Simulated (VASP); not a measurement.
# CsH (I-4m2) in VASP: single point with PBE

Aim: the single point of CsH with PBE.

Everything below comes from runs of VASP 6.6.1. Logs are shortened: lines on timing, memory, paths and dates and some standing lists are left out, and cuts for length are marked.

## (1) The cell of the first run

Symmetry: I-4m2, No. 119, tetragonal system. Conventional cell: a = 4.946 Å, b = 4.946 Å, c = 6.960 Å, α = 90.00°, β = 90.00°, γ = 90.00°. Cs (site symmetry -4m2) has 4 H at 3.02 Å as nearest neighbours. H (site symmetry -4m2) has 4 Cs at 3.02 Å as nearest neighbours.

The cell was built by a generator and needn't be a form met in nature.

## (2) Single point, PBE (strain zz of -0.005)

File INCAR:

```
SYSTEM = CsH
PREC = Accurate
ENCUT = 520
EDIFF = 1E-7
ISMEAR = 0
SIGMA = 0.01
LREAL = .FALSE.
LASPH = .TRUE.
NELM = 100
ALGO = Normal
ISIF = 2
LWAVE = .FALSE.
LCHARG = .FALSE.
GGA = PE
NBANDS = 12
```

File KPOINTS:

```
regular mesh
0
G
  4 4 4
  0 0 0
```

File POSCAR:

```
CsH
1.0
    0.0000000000      3.4973971600      3.4799101742
    3.4973971600      0.0000000000      3.4799101742
    3.4973971600      3.4973971600      0.0000000000
Cs H
1 1
Direct
    0.0000000000      0.0000000000      0.0000000000
    0.2500000000      0.2500000000      0.2500000000
```

Potentials or basis: VASP PAW PBE potentials, release 64 (Cs_sv, H).

Launch:

```bash
$ cat potpaw_PBE.64/Cs_sv/POTCAR potpaw_PBE.64/H/POTCAR > POTCAR
$ mpirun -np 1 vasp_std > vasp.out
```

OUTCAR:

```text
SYSTEM = CsH
   PREC = Accurate
   ENCUT = 520
   EDIFF = 1E-7
   ISMEAR = 0
   LREAL = .FALSE.
   LASPH = .TRUE.
   NELM = 100
   ISIF = 2
   GGA = PE

 ion  position               nearest neighbor table
   1  0.000  0.000  0.000-
   2  0.250  0.250  0.250-

  LATTYP: Found a body centered tetragonal cell.
 ALAT       =     4.9460664967
 C/A-ratio  =     1.4071424946

  Lattice vectors:

 A1 = (   0.0000000000,  -3.4973971600,  -3.4799101742)
 A2 = (   0.0000000000,   3.4973971600,  -3.4799101742)
 A3 = (   3.4973971600,   0.0000000000,   3.4799101742)

Analysis of symmetry for initial positions (statically):
=====================================================================
 Subroutine PRICEL returns:
 Original cell was already a primitive cell.

 Routine SETGRP: Setting up the symmetry group for a
 body centered tetragonal supercell.

 Subroutine GETGRP returns: Found  8 space group operations
 (whereof  8 operations were pure point group operations)
 out of a pool of 16 trial point group operations.

The static configuration has the point symmetry D_2d.

Analysis of symmetry for dynamics (positions and initial velocities):
=====================================================================
 Subroutine PRICEL returns:
 Original cell was already a primitive cell.

 Routine SETGRP: Setting up the symmetry group for a
 body centered tetragonal supercell.

 Subroutine GETGRP returns: Found  8 space group operations
 (whereof  8 operations were pure point group operations)
 out of a pool of 16 trial point group operations.

The dynamic configuration has the point symmetry D_2d.

 Subroutine INISYM returns: Found  8 space group operations
 (whereof  8 operations are pure point group operations),
 and found     1 'primitive' translations

----------------------------------------------------------------------------------------

                                     Primitive cell

  volume of cell :      85.1310

  direct lattice vectors                    reciprocal lattice vectors
     0.000000000  3.497397160  3.479910174    -0.142963460  0.142963460  0.143681870
     3.497397160  0.000000000  3.479910174     0.142963460 -0.142963460  0.143681870
     3.497397160  3.497397160  0.000000000     0.142963460  0.142963460 -0.143681870

  length of vectors
     4.933716826  4.933716826  4.946066497     0.248035444  0.248035444  0.248035444

  position of ions in fractional coordinates (direct lattice)
     0.000000000  0.000000000  0.000000000
     0.250000000  0.250000000  0.250000000

  ion indices of the primitive-cell ions
   primitive index   ion index
                 1           1
                 2           2

----------------------------------------------------------------------------------------

 KPOINTS: regular mesh

Automatic generation of k-mesh.
 Grid dimensions read from file:
 generate k-points for:    4    4    4

 Generating k-lattice:

  Cartesian coordinates                     Fractional coordinates (reciprocal lattice)
    -0.035740865  0.035740865  0.035920467     0.250000000  0.000000000  0.000000000
     0.035740865 -0.035740865  0.035920467     0.000000000  0.250000000  0.000000000
     0.035740865  0.035740865 -0.035920467    -0.000000000 -0.000000000  0.250000000

  Length of vectors
     0.062008861  0.062008861  0.062008861

  Shift w.r.t. Gamma in fractional coordinates (k-lattice)
     0.000000000  0.000000000  0.000000000

 Subroutine IBZKPT returns following result:
 ===========================================

 Found     13 irreducible k-points:

 Following reciprocal coordinates:
            Coordinates               Weight
  0.000000  0.000000  0.000000      1.000000
  0.250000  0.000000  0.000000      8.000000
  0.500000  0.000000  0.000000      4.000000
  0.250000  0.250000  0.000000      2.000000
  0.500000  0.250000  0.000000      8.000000
 -0.250000  0.250000  0.000000      4.000000
  0.500000  0.500000  0.000000      1.000000
  0.250000  0.000000  0.250000      4.000000
  0.500000  0.000000  0.250000     16.000000
 -0.250000  0.000000  0.250000      8.000000
 -0.250000  0.500000  0.250000      4.000000
  0.500000  0.000000  0.500000      2.000000
 -0.250000  0.250000  0.500000      2.000000
   k-points           NKPTS =     13   k-points in BZ     NKDIM =     13   number of bands    NBANDS=     12
   number of dos      NEDOS =    301   number of ions     NIONS =      2
   total plane-waves  NPLWV =  64000
   dimension x,y,z NGX =    40 NGY =   40 NGZ =   40
   dimension x,y,z NGXF=    80 NGYF=   80 NGZF=   80
   ions per type =               1   1
   NGX,Y,Z   is equivalent  to a cutoff of  13.48, 13.48, 13.44 a.u.
   NGXF,Y,Z  is equivalent  to a cutoff of  26.96, 26.96, 26.89 a.u.
 SYSTEM =  CsH
   PREC   = accura    normal or accurate (medium, high low for compatibility)
   ISTART =      0    job   : 0-new  1-cont  2-samecut
   ICHARG =      2    charge: 1-file 2-atom 10-const
   ISPIN  =      1    spin polarized calculation?
   LNONCOLLINEAR =      F non collinear calculations
   LSORBIT =      F    spin-orbit coupling
   LASPH  =      T    aspherical Exc in radial PAW
   ENCUT  =  520.0 eV  38.22 Ry    6.18 a.u.   9.17  9.17  9.20*2*pi/ulx,y,z
   NELM   =    100;   NELMIN=  2; NELMDL= -5     # of ELM steps
   EDIFF  = 0.1E-06   stopping-criterion for ELM
   LREAL  =      F    real-space projection
   EDIFFG = 0.1E-05   stopping-criterion for IOM
   NSW    =      0    number of steps for IOM
   IBRION =     -1    ionic relax: 0-MD 1-quasi-New 2-CG
   NFREE  =      0    steps in history (QN), initial steepest desc. (CG)
   ISIF   =      2    stress and relaxation
   ISYM   =      2    0-nonsym 1-usesym 2-fastsym
   POTIM  = 0.5000    time-step for ionic-motion
   TEBEG  =    0.0;   TEEND  =   0.0 temperature during run
   PSTRESS=    0.0 pullay stress
   NELECT =      10.0000    total number of electrons
   NUPDOWN=      -1.0000    fix difference up-down
   EMIN   =  10.00;   EMAX   =-10.00  energy-range for DOS
   EFERMI =   0.00;   METHOD = LEGACY
   ISMEAR =     0;   SIGMA  =   0.01  broadening in eV -4-tet -1-fermi 0-gaus
   EFERMI_NEDOS =   21; number of points for ismear=-14 and -15
   IALGO  =     38    algorithm
   IMIX   =      4    mixing-type and parameters
     AMIX     =   0.40;   BMIX     =  1.00
     AMIX_MAG =   1.60;   BMIX_MAG =  1.00
  volume/ion in A,a.u.               =      42.57       287.25
  Fermi-wavevector in a.u.,A,eV,Ry     =   0.801762  1.515111  8.746130  0.642822
  Thomas-Fermi vector in A             =   1.909311
   LORBIT       =      0    0 simple, 1 ext, 2 COOP (PROOUT), +10 PAW based schemes
   GGA     = PE    functional components
   LHFCALC =     F    Hartree Fock is set to
   AEXX    =    0.0000 exact exchange contribution
   IVDW    =     0    specifies the selected vdW correction
   LEPSILON=     F    determine dielectric tensor
   LRPA    =     F    only Hartree local field effects (RPA)
 non-spin polarized calculation
 Gauss-broadening in eV      SIGMA  =   0.01
  energy-cutoff  :      520.00
  volume of cell :       85.13
 maximum number of plane-waves:      2307
 NGX is ok and might be reduce to    40
   NGX = 19   NGY = 19   NGZ = 19

 number of electron      10.0000000 magnetization

 Free energy of the ion-electron system (eV)
  ---------------------------------------------------
  ext. energy  EPLUGINS =         0.00000000
  ---------------------------------------------------
  free energy    TOTEN  =        -4.44394846 eV

  energy without entropy =       -4.44394846  energy(sigma->0) =       -4.44394846

 E-fermi :  -0.9210     XC(G=0):  -6.0615

 val. band max:       -0.9864957402   @ k =  -0.2500   0.2500   0.5000
 cond. band min:       1.8767376704   @ k =   0.5000   0.0000   0.5000
 fundamental gap:      2.8632334106
 Fermi energy:        -0.9210235827

 k-point     1 :       0.0000    0.0000    0.0000
  band No.  band energies     occupation
      1     -22.1104      2.00000
      2      -8.7838      2.00000
      3      -8.7825      2.00000
      4      -8.7825      2.00000
      5      -2.0487      2.00000
      6       3.2282      0.00000
      7       4.0858      0.00000
      8       4.0858      0.00000
      9       4.1056      0.00000
     10       5.6296      0.00000
     11       5.6674      0.00000
     12       9.0163      0.00000

 k-point     2 :       0.2500    0.0000    0.0000
  band No.  band energies     occupation
      1     -22.0975      2.00000
      2      -8.9913      2.00000
      3      -8.8072      2.00000
      4      -8.8069      2.00000
      5      -1.6020      2.00000
      6       2.3822      0.00000
      7       4.2536      0.00000
      8       4.2771      0.00000
      9       5.4837      0.00000
     10       5.5116      0.00000
     11       5.5291      0.00000
     12       8.1575      0.00000

 k-point     3 :       0.5000    0.0000    0.0000
  band No.  band energies     occupation
      1     -22.0845      2.00000
      2      -9.1814      2.00000
      3      -8.8317      2.00000
      4      -8.8301      2.00000
      5      -1.2796      2.00000
      6       2.6543      0.00000
      7       4.0151      0.00000
      8       4.0428      0.00000
      9       5.4074      0.00000
     10       6.6739      0.00000
     11       6.6942      0.00000
     12       7.2956      0.00000
[... 121 lines left out ...]
 k-point    12 :       0.5000    0.0000    0.5000
  band No.  band energies     occupation
      1     -22.0761      2.00000
      2      -9.1702      2.00000
      3      -8.9144      2.00000
      4      -8.9094      2.00000
      5      -1.0259      2.00000
      6       1.8767      0.00000
      7       3.3525      0.00000
      8       6.6242      0.00000
      9       6.6381      0.00000
     10       6.7440      0.00000
     11       7.0299      0.00000
     12       7.0517      0.00000

 k-point    13 :      -0.2500    0.2500    0.5000
  band No.  band energies     occupation
      1     -22.0761      2.00000
      2      -9.0713      2.00000
      3      -9.0154      2.00000
      4      -8.9199      2.00000
      5      -0.9865      2.00000
      6       2.5566      0.00000
      7       3.2755      0.00000
      8       4.1860      0.00000
      9       6.8749      0.00000
     10       6.9578      0.00000
     11       7.0405      0.00000
     12       7.1185      0.00000

------------------------ aborting loop because EDIFF is reached ----------------------------------------

  FORCE on cell =-STRESS in cart. coord.  units (eV):
  Direction    XX          YY          ZZ          XY          YZ          ZX
  --------------------------------------------------------------------------------------
  -------------------------------------------------------------------------------------
  Total        0.0228010      0.0228010      0.0258884      0.0000000      0.0000000      0.0000000
  in kB        0.4291174      0.4291174      0.4872236      0.0000000      0.0000000      0.0000000
  external PRESSURE =       0.4484861 kB  Pullay stress =       0.0000000 kB

 VOLUME and BASIS-vectors are now :
 -----------------------------------------------------------------------------
  energy-cutoff  :      520.00
  volume of cell :       85.13
      direct lattice vectors                 reciprocal lattice vectors
     0.000000000  3.497397160  3.479910174    -0.142963460  0.142963460  0.143681870
     3.497397160  0.000000000  3.479910174     0.142963460 -0.142963460  0.143681870
     3.497397160  3.497397160  0.000000000     0.142963460  0.142963460 -0.143681870

 POSITION                                       TOTAL-FORCE (eV/Angst)
 -----------------------------------------------------------------------------------
      0.00000      0.00000      0.00000         0.000000      0.000000     -0.000000
      1.74870      1.74870      1.73996        -0.000000     -0.000000      0.000000
 -----------------------------------------------------------------------------------
    total drift:                                0.000000      0.000000      0.000000

  FREE ENERGIE OF THE ION-ELECTRON SYSTEM (eV)
  ---------------------------------------------------
  free  energy   TOTEN  =        -4.4439484636 eV

  energy  without entropy=       -4.4439484636  energy(sigma->0) =       -4.44394846
```

Run time: 41 s. Hardware: 1 thread of AMD EPYC 7R13 (Zen 3), shared host; peak memory 0.2 GiB.

What came out:

```
Free energy            : -4.4439 eV
Pressure               : 0.0 GPa
Band gap on the k mesh : 2.86 eV, indirect (least direct gap 2.90 eV)
```

Caveat: spin-orbit coupling is left out, which moves the levels of the heavy elements.
